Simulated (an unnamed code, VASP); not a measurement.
## C ((4,0) C nanotube) in two plane-wave programs

One calculation is typed for both programs; each brings its own data sets. How far apart do they land? Of the first pair: The structure shown is the start of the unnamed-code relaxation below; VASP solves that cell, so the two are compared at the walk's first step.

Method: plane waves, with VASP 6.6.1 beside it; PBE, in the unnamed code.

## (1) Set-up

The cell holds 16 atoms: 16 C. Cell: a = 9.932 Å, b = 9.932 Å, c = 4.260 Å, α = 90.0°, β = 90.0°, γ = 90.0°. Vacuum lies along a and b. The structure's axis is c.

## (2) the unnamed code: relaxation, PBE

The unnamed code runs on its default PAW (the set named soft_2) files.

The two programs are compared at the cell with which this relaxation starts, whose forces are those of its first step.

The input, input.yaml:

```yaml
crystal:
  lattice:
    - [9.932, 0.0, 0.0]
    - [0.0, 9.932, 0.0]
    - [0.0, 0.0, 4.26]
  atoms:
    - { symbol: C, position: [0.342327829, 0.499977252, 0.0] }
    - { symbol: C, position: [0.499977252, 0.657626674, 0.0] }
    - { symbol: C, position: [0.499977252, 0.342327829, 0.0] }
    - { symbol: C, position: [0.657626674, 0.499977252, 0.0] }
    - { symbol: C, position: [0.342327829, 0.499977252, 0.333333333] }
    - { symbol: C, position: [0.499977252, 0.657626674, 0.333333333] }
    - { symbol: C, position: [0.499977252, 0.342327829, 0.333333333] }
    - { symbol: C, position: [0.657626674, 0.499977252, 0.333333333] }
    - { symbol: C, position: [0.388502276, 0.611452227, 0.5] }
    - { symbol: C, position: [0.388502276, 0.388502276, 0.5] }
    - { symbol: C, position: [0.611452227, 0.611452227, 0.5] }
    - { symbol: C, position: [0.611452227, 0.388502276, 0.5] }
    - { symbol: C, position: [0.388502276, 0.611452227, 0.833333333] }
    - { symbol: C, position: [0.388502276, 0.388502276, 0.833333333] }
    - { symbol: C, position: [0.611452227, 0.611452227, 0.833333333] }
    - { symbol: C, position: [0.611452227, 0.388502276, 0.833333333] }
kpoints:
  mp_grid: { grid: [1, 1, 19] }
scf:
  occupations: { method: fermi_dirac, width: 0.05 }
hamiltonian:
  xc: pbe
relax:
  cell: { fix: [a, b, alpha, beta, gamma] }
  max_steps: 60
```

Launch:

```sh
$ dft run input.yaml --threads 4 --pin off --max-ram 16384MiB --backend cpu --events-out ev --progress --plain --runs-dir out
```

Numbers of over 12 decimals in the logs are rounded to 6 here.

Log:

```text
Engine: dft, aarch64-unknown-linux-gnu
Pseudopotentials: kind: paw
Pseudopotential: C, paw, valence charge 4, recommended cutoff 420 eV (normal), C.paw
Functional definition: PBE
  parameter kappa = 0.804
  parameter beta = 0.066725
  exchange = pbe_x(kappa = kappa, mu = beta*pi^2/3)
  correlation = pbe_c(beta = beta)
Crystal: 16 atoms, lattice volume = 420.226 Å³
Basis set: ecut = 420 eV, 8195 PW (Γ), exchange–correlation on 144×144×60 points (8 copies of the dense FFT grid, shifted against one another)
Bands: 48, of which v1, the nominal top of the filled ones, is band 32 counted from 1 (31 counted from 0)
Symmetry: 16 space group operations
Space group: P4/mmm (ITA 123), of the structure as read, at distance tolerance 7.5e-5 Å
k-points: 10 of 19
Non-local potential: C, projectors of the file, l = 0: 2, l = 1: 2, l = 2: 1
PAW form: soft (Blöchl's): semilocal exchange-correlation on the pseudo side does not see the compensation charge
PAW one-centre angular grid: C, 110 points (default); XC on 64 Gauss nodes
Initial density: superposition of atomic densities (neutral atoms: chi_scale 0, normalization atom), corrected by the library's trained network
Initial wavefunctions: pseudopotential atomic-orbital guess
Functional: x = pbe(κ = 0.804, μ = 0.219515), c = pbe(β = 0.066725)
SCF iter   1: F=—  HF=-4000.759177 eV  |F-HF|=—  |Δ(HF+E_count)|=         —  Δρ=7.08e-3  dr2=1.08e-1  ethr=1.77e-3  ⟨swp⟩=12.1  Hψ=3260  notcnv=0  defer=55
preconditioner: auto → LDOS  [metal: Δε(μ)=0.043 eV  Ē_g=14.052 eV  σ=0.050 eV  W_gap=0.21  n_scr=54 (ndim 8)  ℏωp=14.5 eV  f_vac=0.637  D(μ)=8.24/eV (n_scr^D=42)  β→1.0]
SCF iter   2: F=—  HF=-4000.778898 eV  |F-HF|=—  |Δ(HF+E_count)|=   1.97e-2  Δρ=1.54e-3  dr2=7.97e-3  ethr=1.68e-4  ⟨swp⟩=3.9  Hψ=994  notcnv=0  defer=86
SCF iter   3: F=—  HF=-4000.781795 eV  |F-HF|=—  |Δ(HF+E_count)|=   2.90e-3  Δρ=4.31e-4  dr2=7.21e-4  ethr=1.25e-5  ⟨swp⟩=2.4  Hψ=808  notcnv=0  defer=86
SCF iter   4: F=—  HF=-4000.782224 eV  |F-HF|=—  |Δ(HF+E_count)|=   4.30e-4  Δρ=1.54e-4  dr2=1.09e-4  ethr=1.13e-6  ⟨swp⟩=2.1  Hψ=761  notcnv=0  defer=86
SCF iter   5: F=—  HF=-4000.782314 eV  |F-HF|=—  |Δ(HF+E_count)|=   8.99e-5  Δρ=4.37e-5  dr2=5.08e-6  ethr=1.71e-7  ⟨swp⟩=2.1  Hψ=729  notcnv=0  defer=86
SCF iter   6: F=—  HF=-4000.782473 eV  |F-HF|=—  |Δ(HF+E_count)|=   1.59e-4  Δρ=9.16e-6  dr2=3.35e-7  ethr=7.94e-9  ⟨swp⟩=2.1  Hψ=784  notcnv=0  defer=86
SCF iter   7: F=-4000.782475 eV  HF=-4000.782474 eV  |F-HF|=1.07e-7  |Δ(HF+E_count)|=   1.02e-6  Δρ=2.31e-6  dr2=2.17e-8  ethr=1.56e-10  ⟨swp⟩=5.0  Hψ=1768  notcnv=0
SCF 1 converged in 7 iterations: F = -4000.782475 eV  dr2 = 2.17e-8
  greatest PAW one-centre occupation: 0.684 electrons in one spin orbital (limit 2), on the C atom at site 15 (counted from 0), in its partial waves of l = 0
relax step   1: F+E_penalty+E_count = -4000.78247460 eV  Δ(F+E_penalty+E_count) = +0.000e0 eV  max|allowed force component| = 2.360e0 eV/Å  Δτ_max = 0.0000 Å  P = +8.733 GPa  Ω = 420.226 Å³  fix = [a, b, alpha, beta, gamma]  reactions: a +11.211, b +11.211 GPa  (7 SCF iters, dr2 threshold 1.00e-7 eV, accepted)
[...]
relax step   5: F+E_penalty+E_count = -4003.14013822 eV  Δ(F+E_penalty+E_count) = -5.168e-4 eV  max|allowed force component| = 1.879e-2 eV/Å  Δτ_max = 0.0008 Å  P = -0.051 GPa  Ω = 415.953 Å³  energy of the carried Pulay correction = +4.858e-3 eV  fix = [a, b, alpha, beta, gamma]  reactions: a -0.039, b -0.039 GPa  (3 SCF iters, dr2 threshold 5.60e-7 eV, accepted)
[...]
relax step   6: F+E_penalty+E_count = -4003.14030284 eV  Δ(F+E_penalty+E_count) = -1.646e-4 eV  max|allowed force component| = 8.784e-3 eV/Å  Δτ_max = 0.0003 Å  P = +0.015 GPa  Ω = 415.825 Å³  energy of the carried Pulay correction = +5.005e-3 eV  fix = [a, b, alpha, beta, gamma]  reactions: a -0.016, b -0.016 GPa  (4 SCF iters, dr2 threshold 2.21e-8 eV, accepted)
[...]
relax step   7: F+E_penalty+E_count = -4003.14021502 eV  Δ(F+E_penalty+E_count) = +8.782e-5 eV  max|allowed force component| = 5.737e-4 eV/Å  Δτ_max = 0.0000 Å  P = -0.018 GPa  Ω = 415.919 Å³  energy of the carried Pulay correction = +4.897e-3 eV  fix = [a, b, alpha, beta, gamma]  reactions: a -0.021, b -0.021 GPa  (4 SCF iters, dr2 threshold 1.43e-8 eV, accepted)
[...]
relax step   8: F+E_penalty+E_count = -4003.13567051 eV  Δ(F+E_penalty+E_count) = +4.545e-3 eV  max|allowed force component| = 7.891e-4 eV/Å  Δτ_max = 0.0000 Å  P = -0.024 GPa  Ω = 415.919 Å³  fix = [a, b, alpha, beta, gamma]  reactions: a -0.014, b -0.014 GPa  stress off target by 4.50e-2 GPa on what of the cell is left free  SCF on the basis re-selected at this cell (its energy is not comparable with the rows above)  (4 SCF iters)
basis re-selected at this cell: Δ(F+E_penalty+E_count) = +4.545e-3 eV, ΔP = -0.006 GPa vs the last step (what re-selecting the basis moved, of the pressure what is left beyond the Pulay correction that the steps carried, after the strain that the cell walked since its last selection, with what the two solves' SCF thresholds leave and, on support functions, any second-order correction that the steps lacked; it is no m [...]
SCF converged after 4 iterations
Free energy (F): -4003.135671 eV
Harris-Foulkes:  -4003.135671 eV  (|F-HF|=1.50e-11)
Internal energy: -4003.113420 eV  (E = F + TS)
E sigma→0 (E₀):  -4003.124545 eV
Entropy (-TS):   -0.022251 eV (-1.391 meV/atom)
Fermi energy:    -1.685232 eV
--- Per-component energies (eV) ---
  E_band       = -619.658622
  E_kinetic    = 1442.455251
  E_local      = -12735.138496  (includes V_loc(G=0)·N_el)
  E_nonlocal   = 435.012881
  E_hartree    = 5644.022259
  E_xc         = -762.451308
  E_vxc        = -943.685888  (∫ρ·V_xc dr)
  E_paw        = -1587.503432  (= ΣΔE_a)
  E_vpaw       = -106.347228  (= ΣTr[D̂ρ^β])
  E_aug_tail   = 0.000119  (compensation charges beyond the density's cutoff)
  E_ewald      = 3560.489307
  E_smearing   = -0.022251  (= −TS)
  E_closure    = -0.000000  (closes the sum)
  Σ components = -4003.135671   (vs F -4003.135671, Δ=0.00e0)
--- Forces (eV/Å), atoms counted from 1 ---
  atom   1  C     -0.00019365     0.00000000     0.00078910
  atom   2  C     -0.00000000     0.00019365     0.00078910
  atom   3  C     -0.00000000    -0.00019365     0.00078910
  atom   4  C      0.00019365     0.00000000     0.00078910
  atom   5  C     -0.00019365    -0.00000000    -0.00078910
  atom   6  C     -0.00000000     0.00019365    -0.00078910
  atom   7  C     -0.00000000    -0.00019365    -0.00078910
  atom   8  C      0.00019365     0.00000000    -0.00078910
  atom   9  C      0.00008178    -0.00008178     0.00028133
  atom  10  C      0.00008178     0.00008178     0.00028133
  atom  11  C     -0.00008178    -0.00008178     0.00028133
  atom  12  C     -0.00008178     0.00008178     0.00028133
  atom  13  C      0.00008178    -0.00008178    -0.00028133
  atom  14  C      0.00008178     0.00008178    -0.00028133
  atom  15  C     -0.00008178    -0.00008178    -0.00028133
  atom  16  C     -0.00008178     0.00008178    -0.00028133
  max |Σ_I F_I| component: 2.17e-19 eV/Å
--- Stress (GPa, compression-positive) ---
       -0.014227       0.000000       0.000000
        0.000000      -0.014227       0.000000
        0.000000       0.000000      -0.045013
  P = ⅓ Tr σ = -0.0245 GPa (-0.245 kbar)
--- Relaxed structure (7 steps of the walk, 7 accepted, 1 SCFs on fresh bases) ---
  F+E_penalty+E_count = -4003.13567051 eV   max|allowed force component| = 7.891e-4 eV/Å   (the final SCF, on the basis selected at the relaxed cell)
  cell:  # Å, volume = 415.9193 Å³
    - [9.932, 0.0, 0.0]
    - [0.0, 9.932, 0.0]
    - [0.0, 0.0, 4.216340]
  atoms:
    - { symbol: C, position: [0.330193, 0.499977251625, 0.00206696] }
    - { symbol: C, position: [0.499977251625, 0.669762, 0.00206696] }
    - { symbol: C, position: [0.499977251625, 0.330193, 0.00206696] }
    - { symbol: C, position: [0.669762, 0.499977251625, 0.00206696] }
    - { symbol: C, position: [0.330193, 0.499977251625, 0.331266] }
    - { symbol: C, position: [0.499977251625, 0.669762, 0.331266] }
    - { symbol: C, position: [0.499977251625, 0.330193, 0.331266] }
    - { symbol: C, position: [0.669762, 0.499977251625, 0.331266] }
    - { symbol: C, position: [0.379906, 0.620048, 0.502108] }
    - { symbol: C, position: [0.379906, 0.379906, 0.502108] }
    - { symbol: C, position: [0.620048, 0.620048, 0.502108] }
    - { symbol: C, position: [0.620048, 0.379906, 0.502108] }
    - { symbol: C, position: [0.379906, 0.620048, 0.831226] }
    - { symbol: C, position: [0.379906, 0.379906, 0.831226] }
    - { symbol: C, position: [0.620048, 0.620048, 0.831226] }
    - { symbol: C, position: [0.620048, 0.379906, 0.831226] }
```

Elapsed: 26 s, on 4 threads of Arm Neoverse V1, shared host; peak memory 0.88 GiB.

[end of part 1 of 2]

[Lines on the potential files, build, host, timing and source positions are cut from VASP's logs without a mark.]

[Logs are printed without paths, hosts, clocks, repeated set-up lines and the standing remarks that a program may print on its own settings, such as how far it seeks lower states.]

[Hosts, paths, dates, database ids (printed as entryN), source tags and the programs' standing remarks are cut or masked in the printed files.]

[VASP runs that did not converge can be left out without a line of their own.]
